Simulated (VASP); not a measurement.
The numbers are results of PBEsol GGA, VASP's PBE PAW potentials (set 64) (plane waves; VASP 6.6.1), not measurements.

VASP ran on this input.

### INCAR
```
SYSTEM = Nb
PREC = Accurate
ENCUT = 400
EDIFF = 1E-7
NELM = 100
ALGO = Normal
LREAL = .FALSE.
LASPH = .TRUE.
ISMEAR = 0
SIGMA = 0.05
GGA = PS
LMAXMIX = 4
LWAVE = .FALSE.
LCHARG = .FALSE.
LORBIT = 11
ICHARG = 11
```

**KPOINTS**
```
k-points along high-symmetry lines
11
Line-mode
Reciprocal
  0.000000   0.000000   0.000000 ! GAMMA
  0.000000   0.000000   0.500000 ! X

  0.000000   0.000000   0.500000 ! X
 -0.500000   0.500000   0.500000 ! M

 -0.500000   0.500000   0.500000 ! M
  0.000000   0.000000   0.000000 ! GAMMA

  0.000000   0.000000   0.000000 ! GAMMA
  0.324423   0.324423  -0.324423 ! Z

 -0.324423   0.675577   0.324423 ! Z_0
 -0.500000   0.500000   0.500000 ! M

  0.000000   0.000000   0.500000 ! X
  0.250000   0.250000   0.250000 ! P

  0.250000   0.250000   0.250000 ! P
  0.000000   0.500000   0.000000 ! N

  0.000000   0.500000   0.000000 ! N
  0.000000   0.000000   0.000000 ! GAMMA
```

File POSCAR:
```
Nb
1
   -2.5596598811     2.5596598811     1.4026897680
    2.5596598811    -2.5596598811     1.4026897680
    2.5596598811     2.5596598811    -1.4026897680
Nb
2
Direct
  0.7500000000   0.2500000000   0.5000000000
  0.0000000000   0.0000000000   0.0000000000
```

POTCAR, in this order: Nb_sv (PBE.64 set). Program: vasp_std. Read from the step before: CHGCAR.

The resulting files:

OSZICAR:
```
       N       E                     dE             d eps       ncg     rms          rms(c)
DAV:   1     0.262294720327E+03    0.26229E+03   -0.13600E+04  2992   0.133E+03
DAV:   2    -0.465357877114E+01   -0.26695E+03   -0.26371E+03  3707   0.528E+02
DAV:   3    -0.211555974882E+02   -0.16502E+02   -0.16039E+02  5853   0.954E+01
DAV:   4    -0.216138868667E+02   -0.45829E+00   -0.45211E+00  3583   0.152E+01
DAV:   5    -0.216402673143E+02   -0.26380E-01   -0.26345E-01  5094   0.319E+00
DAV:   6    -0.216405752690E+02   -0.30795E-03   -0.30787E-03  3828   0.382E-01
DAV:   7    -0.216405910534E+02   -0.15784E-04   -0.15783E-04  5400   0.677E-02
DAV:   8    -0.216405914947E+02   -0.44128E-06   -0.44131E-06  3720   0.819E-03
DAV:   9    -0.216405915074E+02   -0.12689E-07   -0.11441E-07  3591   0.149E-03
   1 F= -.21640592E+02 E0= -.21639743E+02  d E =-.169709E-02
```

OUTCAR:
```
 val. band max:       11.1443882668   @ k =   0.3244   0.3244  -0.3244

 cond. band min:      11.1607441647   @ k =   0.3244   0.3244  -0.3244



 k-point     1 :       0.0000    0.0000    0.0000
  band No.  band energies     occupation
      1     -43.5917      2.00000
      2     -43.0834      2.00000
      3     -20.2121      2.00000
      4     -20.2121      2.00000
      5     -18.8738      2.00000
      6     -18.8534      2.00000
      7     -18.7607      2.00000
      8     -18.7607      2.00000
      9       4.9966      2.00000
     10       6.5716      2.00000
     11       8.5001      2.00000
     12       9.0712      2.00000
     13       9.8510      2.00000
     14      13.5922      0.00000
     15      13.5922      0.00000
     16      13.6629      0.00000
     17      13.6629      0.00000

 k-point     2 :       0.0000    0.0000    0.0500
  band No.  band energies     occupation
      1     -43.5886      2.00000
      2     -43.0865      2.00000
      3     -20.2053      2.00000
      4     -20.2050      2.00000
      5     -18.8894      2.00000
      6     -18.8525      2.00000
      7     -18.7721      2.00000
      8     -18.7547      2.00000
      9       5.0393      2.00000
     10       6.6072      2.00000
     11       8.5248      2.00000
     12       9.0534      2.00000
     13       9.8295      2.00000
     14      13.6041      0.00000
     15      13.6245      0.00000
     16      13.6894      0.00000
     17      13.6966      0.00000

 k-point     3 :       0.0000    0.0000    0.1000
  band No.  band energies     occupation
      1     -43.5794      2.00000
      2     -43.0959      2.00000
      3     -20.1846      2.00000
      4     -20.1836      2.00000
      5     -18.9292      2.00000
      6     -18.8496      2.00000
      7     -18.8059      2.00000
      8     -18.7433      2.00000
      9       5.1662      2.00000
     10       6.7128      2.00000
     11       8.5994      2.00000
     12       9.0036      2.00000
...
```

The density is held fixed in this step, so its total energy and stress have no physical meaning. This crystal is a metal: the "val. band max" and "cond. band min" are only the levels just below and above the Fermi level on this path, not the edges of a gap. The occupations also follow from filling the k-points of the path, not a regular mesh.

The structure was generated: Nb was put into the beta-Sn type (I4_1/amd), which need not be its known phase. It was relaxed first.
